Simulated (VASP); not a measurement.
```xyz
4
Lattice="3.5018 0.0000 0.0000 0.0000 3.5059 0.0000 0.0000 0.0000 3.6197" Properties=species:S:1:pos:R:3 pbc="T T T"
Al     0.0000     0.0000     0.0000
Ni     0.0000     1.7529     1.8098
Ni     1.7509     0.0000     1.8098
Ni     1.8320     1.7529     0.0000
```
Starting moments (μB, in the order of the record's atoms Al Ni Ni Ni): 0.0 0.5 0.5 0.5.

The base run (VASP): PBE GGA, plane waves, VASP's PBE PAW potentials (set 64). Settings: 400 eV cut-off, 8×8×8 Γ-centred mesh, first-order Methfessel-Paxton smearing of 0.10 eV, potentials Al Ni.

One setting is varied; ΔE counts from the base run. The base run took about 60 core-seconds. The timings are rough (shared machines, no repeats); factors under 2 mean little.

```
setting                              cost over the base run  electronic steps  ΔE (meV/atom)
-----------------------------------  ----------------------  ----------------  -------------
AMIX = 0.1, BMIX = 1.0, IMIX = 4       within a factor of 2                18            0.0
AMIX = 0.6, BMIX = 1.0, IMIX = 4       within a factor of 2                18            0.0
base run                                          reference                16            0.0
AMIX = 0.6, BMIX = 3.0, IMIX = 4       within a factor of 2                20            0.0
AMIX = 0.1, BMIX = 0.0001, IMIX = 1              (withheld)        (withheld)            0.0
```

**Question.** Some entries are withheld; supply them.

**Answer.** 
- AMIX = 0.1, BMIX = 0.0001, IMIX = 1, cost over the base run: about 3 times
- AMIX = 0.1, BMIX = 0.0001, IMIX = 1, electronic steps: 52

Left out are runs that failed, have no time on record or changed the cell.

The compound is Ni3Al in the L1_2 structure. The cell was not relaxed at this level, it is distorted from the ideal structure.
